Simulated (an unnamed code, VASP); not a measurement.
**One calculation of LaYN2, two programs**

```xyz
4
Lattice="4.0516 0.0000 0.0000 -2.0258 3.5087 0.0000 0.0000 0.0000 5.7269" Properties=species:S:1:pos:R:3 pbc="T T T"
Y     0.0000    2.3392   -0.0949
La    2.0258    1.1696    2.6974
N     0.0000    2.3392    2.1656
N     2.0258    1.1696    5.2540
```

Change from the starting cell: uniaxial_z strain +3.3%.

Alike in both runs: task single point; functional PBE; k mesh 12 × 12 × 6; occupations fermi-dirac, width 0.02 eV; no spin polarisation.

|  | VASP | unnamed code |
| --- | --- | --- |
| version | VASP 6.6.1 | unnamed code |
| potentials or method | VASP PAW PBE potentials, release 64 (Y_sv, La, N) | plane waves, PAW |
| plane-wave cutoff (eV) | 520 | 420 |
| valence electrons in the cell | 32 | 32 |

```csv
,VASP,unnamed code,unnamed code less VASP
gap on the k mesh at the Fermi level (eV),1.86,1.85,-0.009
pressure (GPa),-2.2,-2.0,+0.14
largest component of the traceless stress (GPa),0.24,0.24,0.000
rms of the force components (eV/Å),0.011,0.009,-0.0014
```

Atom by atom the forces differ by 0.003 eV/Å (rms over components).

Caveats: spin-orbit coupling is left out, which moves the levels of the heavy elements. A k mesh can miss the band edges.
